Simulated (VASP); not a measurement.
All values below come from PBE GGA, VASP's PBE PAW potentials (set 64) (plane waves; VASP).

VASP input:

### POSCAR
```
TaC
1
   -0.0000000000     2.2392880874     2.2392880874
    2.2392880874     0.0000000000     2.2392880874
    2.2392880874     2.2392880874     0.0000000000
Ta C
1 1
Direct
  0.0000000000   0.0000000000   0.0000000000
  0.5167463937   0.4832536063   0.5167463937
```

**INCAR**
```
SYSTEM = TaC
PREC = Accurate
ENCUT = 600
EDIFF = 1E-7
NELM = 100
ALGO = Normal
LREAL = .FALSE.
LASPH = .TRUE.
ISMEAR = 1
SIGMA = 0.1
GGA = PE
LMAXMIX = 6
LWAVE = .FALSE.
LCHARG = .FALSE.
ISIF = 2
```

File KPOINTS:
```
Automatic
0
G
 14 14 14
0 0 0
```

POTCAR, in this order: Ta_pv C (PBE.64 set). Program: vasp_std.

The run wrote:

**OSZICAR**
```
       N       E                     dE             d eps       ncg     rms          rms(c)
DAV:   1     0.857157951029E+02    0.85716E+02   -0.89739E+03  5368   0.149E+03
DAV:   2    -0.220358341235E+02   -0.10775E+03   -0.10362E+03  6133   0.338E+02
DAV:   3    -0.255967527852E+02   -0.35609E+01   -0.34842E+01  6896   0.544E+01
DAV:   4    -0.256511517118E+02   -0.54399E-01   -0.53889E-01  6350   0.611E+00
DAV:   5    -0.256521022647E+02   -0.95055E-03   -0.94611E-03  6854   0.644E-01    0.245E+01
DAV:   6    -0.222504045789E+02    0.34017E+01   -0.16532E+01  5875   0.321E+01    0.935E+00
DAV:   7    -0.221916772036E+02    0.58727E-01   -0.34755E-01  6148   0.532E+00    0.576E+00
DAV:   8    -0.221672928796E+02    0.24384E-01   -0.72370E-02  5867   0.263E+00    0.418E-01
DAV:   9    -0.221660124577E+02    0.12804E-02   -0.11160E-02  6229   0.702E-01    0.208E-01
DAV:  10    -0.221657812664E+02    0.23119E-03   -0.17489E-03  6048   0.384E-01    0.311E-02
DAV:  11    -0.221657662178E+02    0.15049E-04   -0.67051E-05  6412   0.887E-02    0.183E-02
DAV:  12    -0.221657640891E+02    0.21286E-05   -0.76104E-06  6342   0.288E-02    0.781E-03
DAV:  13    -0.221657637805E+02    0.30865E-06   -0.29952E-07  5920   0.679E-03    0.886E-04
DAV:  14    -0.221657637792E+02    0.12647E-08   -0.14509E-08  2999   0.117E-03
   1 F= -.22165764E+02 E0= -.22165704E+02  d E =-.180074E-03
```

File OUTCAR:
```
------------------------ aborting loop because EDIFF is reached ----------------------------------------
  FORCE on cell =-STRESS in cart. coord.  units (eV):
  Direction    XX          YY          ZZ          XY          YZ          ZX
  --------------------------------------------------------------------------------------
  Total       -0.0136929      0.3429162     -0.0136929     -0.0000000      0.0000000     -0.0000000
  in kB       -0.9768922     24.4646320     -0.9768922     -0.0000000      0.0000000     -0.0000000
  external PRESSURE =       7.5036159 kB  Pullay stress =       0.0000000 kB
  volume of cell :       22.46
      direct lattice vectors                 reciprocal lattice vectors
     0.000000000  2.239288087  2.239288087    -0.223285250  0.223285250  0.223285250
     2.239288087  0.000000000  2.239288087     0.223285250 -0.223285250  0.223285250
     2.239288087  2.239288087  0.000000000     0.223285250  0.223285250 -0.223285250
 POSITION                                       TOTAL-FORCE (eV/Angst)
 -----------------------------------------------------------------------------------
      0.00000      0.00000      0.00000         0.000000      0.876544      0.000000
      2.23929      2.31429      2.23929         0.000000     -0.876544      0.000000
 -----------------------------------------------------------------------------------
    total drift:                               -0.000000     -0.000006     -0.000000
  FREE ENERGIE OF THE ION-ELECTRON SYSTEM (eV)
  ---------------------------------------------------
  free  energy   TOTEN  =       -22.1657637792 eV

  energy  without entropy=      -22.1655837053  energy(sigma->0) =      -22.16570375
```
(Selected blocks of OUTCAR.)

**OUTCAR**
```
 val. band max:        8.3095930808   @ k =   0.1429   0.0000  -0.2143

 cond. band min:       8.3235300276   @ k =   0.1429  -0.4286   0.3571


 Fermi energy:         8.3097458087

 k-point     1 :       0.0000    0.0000    0.0000
  band No.  band energies     occupation
      1     -26.8674      2.00000
      2     -26.8640      2.00000
      3     -26.8640      2.00000
      4      -6.4736      2.00000
      5       6.6878      2.00000
      6       6.6878      2.00000
      7       6.9401      2.00000
      8       7.4143      2.00000
      9       8.0253      2.00043
     10       8.0253      2.00043
     11       8.8829     -0.00000

 k-point     2 :       0.0714    0.0000    0.0000
  band No.  band energies     occupation
      1     -26.9006      2.00000
      2     -26.8697      2.00000
      3     -26.8676      2.00000
      4      -6.3327      2.00000
      5       5.9966      2.00000
      6       6.3947      2.00000
      7       6.6404      2.00000
      8       7.3374      2.00000
      9       7.5587      2.00000
     10       8.2161      2.03442
     11       9.9230     -0.00000

 k-point     3 :       0.1429    0.0000    0.0000
  band No.  band energies     occupation
      1     -26.9984      2.00000
      2     -26.8798      2.00000
      3     -26.8776      2.00000
      4      -5.9243      2.00000
      5       4.8571      2.00000
      6       5.5011      2.00000
      7       5.6308      2.00000
      8       7.6620      2.00000
      9       7.7286      2.00000
     10       8.6262     -0.00007
     11      11.4689      0.00000

 k-point     4 :       0.2143    0.0000    0.0000
  band No.  band energies     occupation
      1     -27.1366      2.00000
      2     -26.8942      2.00000
      3     -26.8921      2.00000
      4      -5.2877      2.00000
      5       3.6252      2.00000
      6       4.5874      2.00000
      7       4.6544      2.00000
      8       8.2619      1.71612
      9       8.2973      1.20936
...
```

Unless said otherwise, spin-orbit coupling is left out, though it shifts the bands of the heavy elements here.

The compound is TaC in the rock salt structure. This cell was strained or had an atom moved on purpose. The electron count is odd and the run is not spin-polarised, which forces a metal.
